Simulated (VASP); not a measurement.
# ScAu2 (Fd-3m) in VASP: single point with PBE

Aim: the single point of ScAu2 with PBE.

Program: VASP 6.6.1. These are calculated values, not measurements. Logs are shortened: lines on timing, memory, paths and dates and some standing lists are left out, and cuts for length are marked.

## 1. The cell of the first run

It takes space group Fd-3m (No. 227, cubic). The conventional cell has a = 7.613 Å, b = 7.613 Å, c = 7.613 Å, α = 90.00°, β = 90.00°, γ = 90.00°. Sc (site symmetry -43m) has 12 Au at 3.16 Å and 4 Sc at 3.30 Å within 4.2 Å. Within 3.5 Å of Au (site symmetry -3m) lie 6 Au at 2.69 Å and 6 Sc at 3.16 Å.

## 2. Single point, PBE

The input, POSCAR:

```
ScAu2
1.0
    0.0000000000      3.8063760000      3.8063760000
    3.8063760000      0.0000000000      3.8063760000
    3.8063760000      3.8063760000      0.0000000000
Sc Au
2 4
Direct
    0.0000000000      0.0000000000      0.0000000000
    0.2500000000      0.2500000000      0.2500000000
    0.6250000000      0.6250000000      0.6250000000
    0.1250000000      0.6250000000      0.6250000000
    0.6250000000      0.6250000000      0.1250000000
    0.6250000000      0.1250000000      0.6250000000
```

The input, INCAR.step1:

```
SYSTEM = ScAu2
  PREC = Accurate
  ENCUT = 400
  EDIFF = 1E-6
  ISMEAR = -1
  SIGMA = 0.1
  LREAL = .FALSE.
  LASPH = .TRUE.
  NELM = 120
  ALGO = Normal
  ISIF = 2
  LWAVE = .FALSE.
  LCHARG = .TRUE.
  LMAXMIX = 4
  GGA = PE
  NBANDS = 42
  GGA_COMPAT = .FALSE.
  NEDOS = 2001
  LORBIT = 11
```

The input, KPOINTS.step1:

```
regular mesh
0
G
  8 8 8
  0 0 0
```

The input, INCAR.step2:

```
SYSTEM = ScAu2
  PREC = Accurate
  ENCUT = 400
  EDIFF = 1E-6
  ISMEAR = -5
  SIGMA = 0.1
  LREAL = .FALSE.
  LASPH = .TRUE.
  NELM = 120
  ALGO = Normal
  ISIF = 2
  LWAVE = .FALSE.
  LCHARG = .FALSE.
  LMAXMIX = 4
  GGA = PE
  LORBIT = 11
  NEDOS = 1001
  ICHARG = 11
  GGA_COMPAT = .FALSE.
```

The input, KPOINTS.step2:

```
regular mesh
0
G
  12 12 12
  0 0 0
```

Potentials or basis: VASP PAW PBE potentials, release 64 (Sc_sv, Au).

The run is started by

```bash
$ cat potpaw_PBE.64/Sc_sv/POTCAR potpaw_PBE.64/Au/POTCAR > POTCAR
$ cp INCAR.step1 INCAR
$ cp KPOINTS.step1 KPOINTS
$ mpirun -np 1 vasp_std > vasp.out
$ cp INCAR.step2 INCAR
$ cp KPOINTS.step2 KPOINTS
$ mpirun -np 1 vasp_std > vasp.out
```

OUTCAR:

```text
SYSTEM = ScAu2
   PREC = Accurate
   ENCUT = 400
   EDIFF = 1E-6
   ISMEAR = -5
   LREAL = .FALSE.
   LASPH = .TRUE.
   NELM = 120
   ISIF = 2
   GGA = PE
   LORBIT = 11
   ICHARG = 11

 ion  position               nearest neighbor table
   1  0.000  0.000  0.000-   3 3.16   5 3.16   6 3.16   3 3.16   4 3.16   5 3.16   3 3.16   4 3.16
                             6 3.16   4 3.16   5 3.16   6 3.16   2 3.30   2 3.30   2 3.30   2 3.30
   2  0.250  0.250  0.250-   4 3.16   5 3.16   6 3.16   3 3.16   4 3.16   6 3.16   3 3.16   4 3.16
                             5 3.16   3 3.16   5 3.16   6 3.16   1 3.30   1 3.30   1 3.30   1 3.30
   3  0.625  0.625  0.625-   4 2.69   5 2.69   6 2.69   5 2.69   6 2.69   4 2.69   1 3.16   2 3.16
                             1 3.16   2 3.16   1 3.16   2 3.16
   4  0.125  0.625  0.625-   3 2.69   5 2.69   6 2.69   3 2.69   5 2.69   6 2.69   2 3.16   1 3.16
                             1 3.16   2 3.16   2 3.16   1 3.16
   5  0.625  0.625  0.125-   3 2.69   3 2.69   4 2.69   6 2.69   6 2.69   4 2.69   1 3.16   2 3.16
                             1 3.16   2 3.16   1 3.16   2 3.16
   6  0.625  0.125  0.625-   3 2.69   5 2.69   3 2.69   4 2.69   5 2.69   4 2.69   2 3.16   1 3.16
                             2 3.16   2 3.16   1 3.16   1 3.16

  LATTYP: Found a face centered cubic cell.
 ALAT       =     7.6127520000

  Lattice vectors:

 A1 = (   0.0000000000,   3.8063760000,   3.8063760000)
 A2 = (   3.8063760000,   0.0000000000,   3.8063760000)
 A3 = (   3.8063760000,   3.8063760000,   0.0000000000)

Analysis of symmetry for initial positions (statically):
=====================================================================
 Subroutine PRICEL returns:
 Original cell was already a primitive cell.

 Routine SETGRP: Setting up the symmetry group for a
 face centered cubic supercell.

 Subroutine GETGRP returns: Found 48 space group operations
 (whereof 24 operations were pure point group operations)
 out of a pool of 48 trial point group operations.

The static configuration has the point symmetry T_d .
 The point group associated with its full space group is O_h .

Analysis of symmetry for dynamics (positions and initial velocities):
=====================================================================
 Subroutine PRICEL returns:
 Original cell was already a primitive cell.

 Routine SETGRP: Setting up the symmetry group for a
 face centered cubic supercell.

 Subroutine GETGRP returns: Found 48 space group operations
 (whereof 24 operations were pure point group operations)
 out of a pool of 48 trial point group operations.

The dynamic configuration has the point symmetry T_d .
 The point group associated with its full space group is O_h .

 Subroutine INISYM returns: Found 48 space group operations
 (whereof 24 operations are pure point group operations),
 and found     1 'primitive' translations

----------------------------------------------------------------------------------------

                                     Primitive cell

  volume of cell :     110.2973

  direct lattice vectors                    reciprocal lattice vectors
     0.000000000  3.806376000  3.806376000    -0.131358542  0.131358542  0.131358542
     3.806376000  0.000000000  3.806376000     0.131358542 -0.131358542  0.131358542
     3.806376000  3.806376000  0.000000000     0.131358542  0.131358542 -0.131358542

  length of vectors
     5.383028563  5.383028563  5.383028563     0.227519668  0.227519668  0.227519668

  position of ions in fractional coordinates (direct lattice)
     0.000000000  0.000000000  0.000000000
     0.250000000  0.250000000  0.250000000
     0.625000000  0.625000000  0.625000000
     0.125000000  0.625000000  0.625000000
     0.625000000  0.625000000  0.125000000
     0.625000000  0.125000000  0.625000000

  ion indices of the primitive-cell ions
   primitive index   ion index
                 1           1
                 2           2
                 3           3
                 4           4
                 5           5
                 6           6

----------------------------------------------------------------------------------------

 KPOINTS: regular mesh

Automatic generation of k-mesh.
 Grid dimensions read from file:
 generate k-points for:   12   12   12

 Generating k-lattice:

  Cartesian coordinates                     Fractional coordinates (reciprocal lattice)
    -0.010946545  0.010946545  0.010946545     0.083333333  0.000000000  0.000000000
     0.010946545 -0.010946545  0.010946545     0.000000000  0.083333333  0.000000000
     0.010946545  0.010946545 -0.010946545     0.000000000  0.000000000  0.083333333

  Length of vectors
     0.018959972  0.018959972  0.018959972

  Shift w.r.t. Gamma in fractional coordinates (k-lattice)
     0.000000000  0.000000000  0.000000000

 TETIRR: Found    247 inequivalent tetrahedra from    10368

 Subroutine IBZKPT returns following result:
 ===========================================

 Found     72 irreducible k-points:

 Following reciprocal coordinates:
            Coordinates               Weight
  0.000000  0.000000  0.000000      1.000000
  0.083333  0.000000  0.000000      8.000000
  0.166667  0.000000  0.000000      8.000000
  0.250000  0.000000  0.000000      8.000000
  0.333333  0.000000  0.000000      8.000000
  0.416667  0.000000  0.000000      8.000000
[... 16 lines left out ...]
  0.500000  0.166667  0.000000     24.000000
 -0.416667  0.166667  0.000000     24.000000
 [... further k-points ...]
   k-points           NKPTS =     72   k-points in BZ     NKDIM =     72   number of bands    NBANDS=     39
   number of dos      NEDOS =   1001   number of ions     NIONS =      6
   total plane-waves  NPLWV =  46656
   dimension x,y,z NGX =    36 NGY =   36 NGZ =   36
   dimension x,y,z NGXF=    72 NGYF=   72 NGZF=   72
   ions per type =               2   4
   NGX,Y,Z   is equivalent  to a cutoff of  11.12, 11.12, 11.12 a.u.
   NGXF,Y,Z  is equivalent  to a cutoff of  22.24, 22.24, 22.24 a.u.
 SYSTEM =  ScAu2
   PREC   = accura    normal or accurate (medium, high low for compatibility)
   ISTART =      0    job   : 0-new  1-cont  2-samecut
   ICHARG =     11    charge: 1-file 2-atom 10-const
   ISPIN  =      1    spin polarized calculation?
   LNONCOLLINEAR =      F non collinear calculations
   LSORBIT =      F    spin-orbit coupling
   LASPH  =      T    aspherical Exc in radial PAW
   ENCUT  =  400.0 eV  29.40 Ry    5.42 a.u.   8.78  8.78  8.78*2*pi/ulx,y,z
   NELM   =    120;   NELMIN=  2; NELMDL=  0     # of ELM steps
   EDIFF  = 0.1E-05   stopping-criterion for ELM
   LREAL  =      F    real-space projection
   EDIFFG = 0.1E-04   stopping-criterion for IOM
   NSW    =      0    number of steps for IOM
   IBRION =     -1    ionic relax: 0-MD 1-quasi-New 2-CG
   NFREE  =      0    steps in history (QN), initial steepest desc. (CG)
   ISIF   =      2    stress and relaxation
   ISYM   =      2    0-nonsym 1-usesym 2-fastsym
   POTIM  = 0.5000    time-step for ionic-motion
   TEBEG  =    0.0;   TEEND  =   0.0 temperature during run
   PSTRESS=    0.0 pullay stress
   NELECT =      66.0000    total number of electrons
   NUPDOWN=      -1.0000    fix difference up-down
   EMIN   =  10.00;   EMAX   =-10.00  energy-range for DOS
   EFERMI =   0.00;   METHOD = LEGACY
   ISMEAR =    -5;   SIGMA  =   0.10  broadening in eV -4-tet -1-fermi 0-gaus
   EFERMI_NEDOS =   21; number of points for ismear=-14 and -15
   IALGO  =     38    algorithm
   IMIX   =      4    mixing-type and parameters
     AMIX     =   0.40;   BMIX     =  1.00
     AMIX_MAG =   1.60;   BMIX_MAG =  1.00
  volume/ion in A,a.u.               =      18.38       124.05
  Fermi-wavevector in a.u.,A,eV,Ry     =   1.379541  2.606954 25.893683  1.903132
  Thomas-Fermi vector in A             =   2.504501
   LORBIT       =     11    0 simple, 1 ext, 2 COOP (PROOUT), +10 PAW based schemes
   GGA     = PE    functional components
   LHFCALC =     F    Hartree Fock is set to
   AEXX    =    0.0000 exact exchange contribution
   IVDW    =     0    specifies the selected vdW correction
   LEPSILON=     F    determine dielectric tensor
   LRPA    =     F    only Hartree local field effects (RPA)
 non-spin polarized calculation
 Fermi weights with tetrahedron method with Bloechl corrections
  energy-cutoff  :      400.00
  volume of cell :      110.30
 maximum number of plane-waves:      2044

 number of electron      65.9999972 magnetization

 Free energy of the ion-electron system (eV)
  ---------------------------------------------------
  ext. energy  EPLUGINS =         0.00000000
  ---------------------------------------------------
  free energy    TOTEN  =       -27.53372208 eV

  energy without entropy =      -27.53372208  energy(sigma->0) =      -27.53372208

 E-fermi :   8.4303     XC(G=0): -11.8500

 val. band max:        8.4801651686   @ k =   0.5000   0.1667   0.0833
 cond. band min:       8.4082836831   @ k =   0.4167   0.0000   0.0000
 fundamental gap:     -0.0718814855
 Fermi energy:         8.4302884395

 k-point     1 :       0.0000    0.0000    0.0000
  band No.  band energies     occupation
      1     -42.0722      2.00000
      2     -42.0376      2.00000
      3     -20.7201      2.00000
      4     -20.7201      2.00000
      5     -20.7201      2.00000
      6     -20.6215      2.00000
[... 31 lines left out ...]
     38       8.9217      0.00000
     39      10.6352      0.00000

 k-point     2 :       0.0833    0.0000    0.0000
  band No.  band energies     occupation
      1     -42.0718      2.00000
      2     -42.0382      2.00000
      3     -20.7207      2.00000
      4     -20.7207      2.00000
      5     -20.7197      2.00000
      6     -20.6222      2.00000
[... 31 lines left out ...]
     38       9.1740      0.00000
     39      10.6166      0.00000

 k-point     3 :       0.1667    0.0000    0.0000
  band No.  band energies     occupation
      1     -42.0704      2.00000
      2     -42.0395      2.00000
      3     -20.7225      2.00000
      4     -20.7225      2.00000
      5     -20.7187      2.00000
      6     -20.6237      2.00000
[... 31 lines left out ...]
     38       9.5167      0.00000
     39      10.5727      0.00000

 k-point     4 :       0.2500    0.0000    0.0000
  band No.  band energies     occupation
      1     -42.0685      2.00000
      2     -42.0413      2.00000
      3     -20.7247      2.00000
      4     -20.7247      2.00000
      5     -20.7180      2.00000
      6     -20.6252      2.00000
[... 31 lines left out ...]
     38       9.7018      0.00000
     39      10.5324      0.00000
[... 754 lines left out ...]
     38       9.9165      0.00000
     39      10.4054      0.00000

 k-point    23 :       0.5000    0.1667    0.0000
  band No.  band energies     occupation
      1     -42.0623      2.00000
      2     -42.0475      2.00000
      3     -20.7371      2.00000
      4     -20.7316      2.00000
      5     -20.7038      2.00000
      6     -20.6392      2.00000
[... 31 lines left out ...]
     38       9.6005      0.00000
     39      10.3994      0.00000

 k-point    24 :      -0.4167    0.1667    0.0000
  band No.  band energies     occupation
      1     -42.0620      2.00000
      2     -42.0477      2.00000
      3     -20.7380      2.00000
      4     -20.7308      2.00000
      5     -20.7043      2.00000
      6     -20.6387      2.00000
[... 31 lines left out ...]
     38       9.5043      0.00000
     39      10.2738      0.00000

 [... further k-points ...]

------------------------ aborting loop because EDIFF is reached ----------------------------------------

  FORCE on cell =-STRESS in cart. coord.  units (eV):
  Direction    XX          YY          ZZ          XY          YZ          ZX
  --------------------------------------------------------------------------------------
  -------------------------------------------------------------------------------------
  Total        7.6480243      7.6480243      7.6480243      0.0000000      0.0000000     -0.0000000
  in kB      111.0950705    111.0950705    111.0950705      0.0000000      0.0000000     -0.0000000
  external PRESSURE =     111.0950705 kB  Pullay stress =       0.0000000 kB

 VOLUME and BASIS-vectors are now :
 -----------------------------------------------------------------------------
  energy-cutoff  :      400.00
  volume of cell :      110.30
      direct lattice vectors                 reciprocal lattice vectors
     0.000000000  3.806376000  3.806376000    -0.131358542  0.131358542  0.131358542
     3.806376000  0.000000000  3.806376000     0.131358542 -0.131358542  0.131358542
     3.806376000  3.806376000  0.000000000     0.131358542  0.131358542 -0.131358542

 POSITION                                       TOTAL-FORCE (eV/Angst)
 -----------------------------------------------------------------------------------
      0.00000      0.00000      0.00000         0.000000      0.000000      0.000000
      1.90319      1.90319      1.90319        -0.000000     -0.000000     -0.000000
      4.75797      4.75797      4.75797         0.000000     -0.000000     -0.000000
      4.75797      2.85478      2.85478         0.000000     -0.000000     -0.000000
      2.85478      2.85478      4.75797         0.000000     -0.000000     -0.000000
      2.85478      4.75797      2.85478         0.000000     -0.000000     -0.000000
 -----------------------------------------------------------------------------------
    total drift:                                0.000000      0.000000      0.000000

  FREE ENERGIE OF THE ION-ELECTRON SYSTEM (eV)
  ---------------------------------------------------
  free  energy   TOTEN  =       -27.5337220791 eV

  energy  without entropy=      -27.5337220791  energy(sigma->0) =      -27.53372208

 total charge

# of ion       s       p       d       tot
------------------------------------------
    1        2.204   6.107   0.904   9.216
    2        2.204   6.107   0.904   9.216
    3        0.646   0.530   8.666   9.842
    4        0.646   0.530   8.666   9.842
    5        0.646   0.530   8.666   9.842
    6        0.646   0.530   8.666   9.842
--------------------------------------------------
tot          6.994  14.334  36.471  57.799
```

Wall time 4.9 min (1 thread of Intel Xeon 8481C, shared host); peak memory 0.31 GiB.

What came out:

- Valence electrons inside the program's atomic spheres: Sc 9.22; Au 9.84

Levels at points of the mesh, in eV from the Fermi level:
```
           k point  band 29  band 30  band 31  band 32  band 33  band 34  band 35  band 36  band 37  band 38
(0.00, 0.00, 0.00)    -1.87    -1.21    -1.21    -1.21    -1.20    -1.20    -0.58     0.49     0.49     0.49
(0.50, 0.00, 0.00)    -3.67    -1.87    -0.62    -0.17    -0.17     0.03     0.03     0.11     0.11     0.81
(0.50, 0.50, 0.00)    -3.76    -3.76    -1.27    -1.27     0.01     0.01     0.55     0.55     1.13     1.13
```

Caveat: spin-orbit coupling is left out, which moves the levels of the heavy elements.
